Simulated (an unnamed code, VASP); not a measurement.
# Cross-check of Ge3Cl2 (armchair Ge ribbon N=3 Cl edges) between VASP and the unnamed code, part 2 of 2

Wanted: the spread between two codes on one cell, functional and k mesh. Of the first pair: The structure shown is the start of the unnamed-code relaxation below; VASP solves that cell, so the two are compared at the walk's first step.

VASP 6.6.1 and the unnamed code.

So far: The structure; the unnamed code: relaxation, PBE; VASP: single point, PBE, start cell, pair 1.

## Step 3: VASP: single point, PBE, start cell, pair 1 (continued)

Level of this step: PBE; plane waves and PAW (Ge_d, Cl) (VASP).

Numbers of over 12 decimals in the logs are rounded to 6 here.

OUTCAR, selected parts (step 3):

```text
ion  position               nearest neighbor table
   1  0.363  0.544  0.000-   9 2.22   3 2.45   6 2.45
   2  0.637  0.544  0.000-  10 2.22   4 2.45   6 2.45
   3  0.363  0.456  0.333-   7 2.22   1 2.45   5 2.45
   4  0.637  0.456  0.333-   8 2.22   2 2.45   5 2.45
   5  0.500  0.544  0.500-   6 2.45   4 2.45   3 2.45
   6  0.500  0.456  0.833-   5 2.45   2 2.45   1 2.45
   7  0.234  0.456  0.490-   3 2.22   9 2.59
   8  0.766  0.456  0.490-   4 2.22  10 2.59
   9  0.234  0.544  0.843-   1 2.22   7 2.59
  10  0.766  0.544  0.843-   2 2.22   8 2.59

  LATTYP: Found a simple orthorhombic cell.
 ALAT       =     7.0800000000
 B/A-ratio  =     1.0833333333
 C/A-ratio  =     2.1091807910

 Subroutine GETGRP returns: Found  4 space group operations
 (whereof  1 operations were pure point group operations)

The static configuration has the point symmetry C_1 .
 The point group associated with its full space group is C_2h.

 Found      7 irreducible k-points:

   k-points           NKPTS =      7   k-points in BZ     NKDIM =      7   number of bands    NBANDS=     69

   dimension x,y,z NGX =   100 NGY =   54 NGZ =   48
   dimension x,y,z NGXF=   200 NGYF=  108 NGZF=   96

   ENCUT  =  410.0 eV  30.13 Ry    5.49 a.u.  24.65 12.66 11.69*2*pi/ulx,y,z

   NELECT =     112.0000    total number of electrons

 k-points in reciprocal lattice and weights: Automatic mesh
   0.00000000  0.00000000  0.00000000       0.083
   0.00000000  0.00000000  0.08333333       0.167
   0.00000000  0.00000000  0.16666667       0.167
   0.00000000  0.00000000  0.25000000       0.167
   0.00000000  0.00000000  0.33333333       0.167
   0.00000000  0.00000000  0.41666667       0.167
   0.00000000  0.00000000  0.50000000       0.083

 average (electrostatic) potential at core
       1 -82.1478       2 -82.1478       3 -82.1478       4 -82.1478       5 -81.7742
       6 -81.7742       7 -98.4577       8 -98.4577       9 -98.4577      10 -98.4577

 E-fermi :  -2.5392

 k-point     1 :       0.0000    0.0000    0.0000
  band No.  band energies     occupation
    ...
     52      -4.3627      2.00000
     53      -4.3246      2.00000
     54      -4.1333      2.00000
     55      -2.8754      1.99760
     56      -2.7795      1.98378
     57      -2.2809      0.01136
     58      -1.9309      0.00001
     59      -1.0592      0.00000
     60      -0.9720      0.00000
     61      -0.1418      0.00000
    ...

 k-point     2 :       0.0000    0.0000    0.0833
  band No.  band energies     occupation
    ...
     52      -4.4290      2.00000
     53      -4.2977      2.00000
     54      -4.0695      2.00000
     55      -2.8773      1.99769
     56      -2.8729      1.99748
     57      -2.2684      0.00885
     58      -1.8363      0.00000
     59      -1.0784      0.00000
     60      -0.9254      0.00000
     61      -0.1412      0.00000
    ...

 k-point     3 :       0.0000    0.0000    0.1667
  band No.  band energies     occupation
    ...
     52      -4.4797      2.00000
     53      -4.2089      2.00000
     54      -4.0071      2.00000
     55      -3.0748      1.99996
     56      -2.8857      1.99805
     57      -2.2124      0.00290
     58      -1.6206      0.00000
     59      -1.1301      0.00000
     60      -0.8146      0.00000
     61      -0.1431      0.00000
    ...

  Total       -7.7051285      2.8976236      9.0493393      0.0000000      3.4552062      0.0000000
  in kB      -15.2235094      5.7250182     17.8793516      0.0000000      6.8266692      0.0000000
  external PRESSURE =       2.7936201 kB  Pullay stress =       0.0000000 kB

  energy-cutoff  :      410.00
  volume of cell :      810.92
      direct lattice vectors                 reciprocal lattice vectors
    14.933000000  0.000000000  0.000000000     0.066965780  0.000000000  0.000000000
     0.000000000  7.670000000  0.000000000     0.000000000  0.130378096  0.000000000
     0.000000000  0.000000000  7.080000000     0.000000000  0.000000000  0.141242938

 POSITION                                       TOTAL-FORCE (eV/Angst)
 -----------------------------------------------------------------------------------
      5.42258      4.17000      0.00000        -0.248556      0.965959      0.171688
      9.51022      4.17000      0.00000         0.248556      0.965959      0.171688
      5.42258      3.50000      2.36000        -0.248556     -0.965959     -0.171688
      9.51022      3.50000      2.36000         0.248556     -0.965959     -0.171688
      7.46640      4.17000      3.54000         0.000000      0.925398      0.106407
      7.46640      3.50000      5.90000         0.000000     -0.925398     -0.106407
      3.50000      3.50000      3.47000         0.589842     -0.343963     -2.342923
     11.43279      3.50000      3.47000        -0.589842     -0.343963     -2.342923
      3.50000      4.17000      5.97000         0.589842      0.343963      2.342923
     11.43279      4.17000      5.97000        -0.589842      0.343963      2.342923
 -----------------------------------------------------------------------------------
    total drift:                                0.001886      0.000000      0.000001

  FREE ENERGIE OF THE ION-ELECTRON SYSTEM (eV)
  ---------------------------------------------------
  free  energy   TOTEN  =       -33.6385450987 eV

  energy  without entropy=      -33.6365557867  energy(sigma->0) =      -33.63755044

 total charge
# of ion       s       p       d       tot
------------------------------------------
    1        1.184   1.041  10.034  12.259
    2        1.184   1.041  10.034  12.259
    3        1.184   1.041  10.034  12.259
    4        1.184   1.041  10.034  12.259
    5        1.185   1.117   9.998  12.301
    6        1.185   1.117   9.998  12.301
    7        1.619   3.468   0.000   5.086
    8        1.619   3.468   0.000   5.086
    9        1.619   3.468   0.000   5.086
   10        1.619   3.468   0.000   5.086
--------------------------------------------------
tot         13.583  20.269  60.132  93.984

[... 3 further parts left out ...]
```

## Step 4: Side by side

Known differences besides the potentials themselves: the cutoff is 420 eV in the unnamed code and 410 eV in VASP. Total energies have different zeros and are not compared.

Forces (eV/Å; atoms numbered as in POSCAR):

```csv
atom,"unnamed code x, y, z","VASP x, y, z"
Ge1,"-0.232, 0.967, 0.177","-0.249, 0.966, 0.172"
Ge2,"0.232, 0.967, 0.177","0.249, 0.966, 0.172"
Ge3,"-0.232, -0.967, -0.177","-0.249, -0.966, -0.172"
Ge4,"0.232, -0.967, -0.177","0.249, -0.966, -0.172"
Ge5,"0.000, 0.923, 0.108","0.000, 0.925, 0.106"
Ge6,"0.000, -0.923, -0.108","0.000, -0.925, -0.106"
Cl7,"0.567, -0.347, -2.330","0.590, -0.344, -2.343"
Cl8,"-0.567, -0.347, -2.330","-0.590, -0.344, -2.343"
Cl9,"0.567, 0.347, 2.330","0.590, 0.344, 2.343"
Cl10,"-0.567, 0.347, 2.330","-0.590, 0.344, 2.343"
```

The forces differ by 11 meV/Å r.m.s., which is 1.2 % of the r.m.s. force of 0.994 eV/Å (both taken over all components).

## Step 5: unnamed code: relaxation, PBE

This run makes the geometry at which the two programs are then compared. The cell compared in this pair holds 847.70 Å³, against 810.92 Å³ for the pair before.

The structure compared here is the end of the unnamed-code relaxation.

This is the run of step 2 again, met here at its other cell.

## Step 6: VASP: single point, PBE, cell relaxed in part, pair 2

The same cell, functional, mesh and smearing now go to VASP, with its own data sets.

Contents of INCAR:

```
SYSTEM = Ge3Cl2
PREC = Accurate
ENCUT = 500
EDIFF = 1E-06
NELM = 120
ISMEAR = -1
SIGMA = 0.05
LREAL = .FALSE.
ALGO = Normal
GGA = PE
NBANDS = 69
LORBIT = 11
LWAVE = .FALSE.
LCHARG = .FALSE.
ISIF = 2
LASPH = .TRUE.
GGA_COMPAT = .FALSE.
EFERMI = MIDGAP
KPAR = 2
```

Contents of POSCAR:

```
Ge3Cl2
1.0
   14.9330000000      0.0000000000      0.0000000000
    0.0000000000      7.6700000000      0.0000000000
    0.0000000000      0.0000000000      7.4011210913
Ge Cl
6 4
Direct
    0.3782928899      0.5678733418      0.0151849716
    0.6216932281      0.5678733418      0.0151849716
    0.3782928899      0.4321266582      0.3181483614
    0.6216932281      0.4321266582      0.3181483614
    0.4999930590      0.5530693170      0.5067688400
    0.4999930590      0.4469306830      0.8265644930
    0.2439197441      0.4543611388      0.4306761222
    0.7560663739      0.4543611388      0.4306761222
    0.2439197441      0.5456388612      0.9026572108
    0.7560663739      0.5456388612      0.9026572108
```

Contents of KPOINTS:

```
Automatic mesh
0
Gamma
1 1 12
0 0 0
```

The projector-augmented-wave data sets are Ge_d and Cl (PBE family, release 64).

Launch:

```
$ mpirun -np 2 vasp_std
```

What it wrote:

```text
[... set-up lines as in an earlier step ...]
 entering main loop
       N       E                     dE             d eps       ncg     rms          rms(c)
DAV:   1     0.111915132178E+04    0.11192E+04   -0.49850E+04  1176   0.195E+03
DAV:   2     0.180627656930E+03   -0.93852E+03   -0.90317E+03  1230   0.474E+02
DAV:   3    -0.200854839702E+02   -0.20071E+03   -0.19568E+03  1301   0.192E+02
DAV:   4    -0.360141325666E+02   -0.15929E+02   -0.15668E+02  1100   0.604E+01
[...]
DAV:  19    -0.356124146398E+02   -0.45956E-05   -0.50012E-07   724   0.500E-03    0.589E-04
DAV:  20    -0.356124181343E+02   -0.34945E-05   -0.50512E-07   703   0.494E-03    0.474E-04
DAV:  21    -0.356124187998E+02   -0.66551E-06   -0.13489E-07   740   0.284E-03
   1 F= -.35612419E+02 E0= -.35611841E+02  d E =-.115596E-02
```

Hardware: 2 MPI ranks of Intel Xeon Platinum 8488C (Sapphire Rapids), shared host.

OUTCAR, selected parts (step 6):

```text
  Total       -0.4517887      0.8809404     -0.2222702      0.0000000      0.0094817      0.0000000
  in kB       -0.8538980      1.6650113     -0.4200992      0.0000000      0.0179207      0.0000000
  external PRESSURE =       0.1303380 kB  Pullay stress =       0.0000000 kB

 POSITION                                       TOTAL-FORCE (eV/Angst)
 -----------------------------------------------------------------------------------
      5.64905      4.35559      0.11239        -0.033568     -0.001092     -0.005732
      9.28374      4.35559      0.11239         0.033568     -0.001092     -0.005732
      5.64905      3.31441      2.35465        -0.033568      0.001092      0.005732
      9.28374      3.31441      2.35465         0.033568      0.001092      0.005732
      7.46640      4.24204      3.75066         0.000000      0.009220     -0.003141
      7.46640      3.42796      6.11750         0.000000     -0.009220      0.003141
      3.64245      3.48495      3.18749         0.035977     -0.000562     -0.013344
     11.29034      3.48495      3.18749        -0.035977     -0.000562     -0.013344
      3.64245      4.18505      6.68068         0.035977      0.000562      0.013344
     11.29034      4.18505      6.68068        -0.035977      0.000562      0.013344
 -----------------------------------------------------------------------------------
    total drift:                               -0.000002      0.000000     -0.000000

  FREE ENERGIE OF THE ION-ELECTRON SYSTEM (eV)
  ---------------------------------------------------
  free  energy   TOTEN  =       -35.6124187998 eV

  energy  without entropy=      -35.6112628400  energy(sigma->0) =      -35.61184082

[... 1 part as in an earlier step ...]

[... 2 further parts left out ...]
[key lines of the parts left out:]
E-fermi :  -2.9309
```

## Step 7: Side by side

What differs besides the data sets and the points named for the pairs above, as far as they apply: the cutoff is 420 eV in the unnamed code and 500 eV in VASP; the unnamed code's pressure holds a Pulay correction, VASP's none. Total energies have different zeros and are not compared.

The two programs side by side:

```csv
quantity,unnamed code,VASP,difference
pressure (GPa),0.06,0.01,+0.05
gap on the k mesh (eV),0.552,0.555,-0.003
```

The largest component of a force difference here is 31 meV/Å. A gap on the mesh is an upper bound, since the band edges may lie between its points.

## Step 8: Outcome

| Item | Value |
| --- | --- |
| r.m.s. force difference (single point, PBE, start cell, pair 1) | 1.2 % of the r.m.s. force |
| r.m.s. force difference (single point, PBE, cell relaxed in part, pair 2) | 16 meV/Å |

**Reading.** The r.m.s. force difference is 16 meV/Å (single point, PBE, cell relaxed in part, pair 2), beyond the 12 meV/Å picked in this series as the mark of a large difference. What causes the difference of the single point, PBE, cell relaxed in part, pair 2 pair stays open here. How closely two codes agree says nothing of how well the functional describes the real material.

[Lines on the potential files, build, host, timing and source positions are cut from VASP's logs without a mark.]

[Logs are printed without paths, hosts, clocks, repeated set-up lines and the standing remarks that a program may print on its own settings, such as how far it seeks lower states.]

[Hosts, paths, dates, database ids (printed as entryN), source tags and the programs' standing remarks are cut or masked in the printed files.]

[VASP runs that did not converge can be left out without a line of their own.]
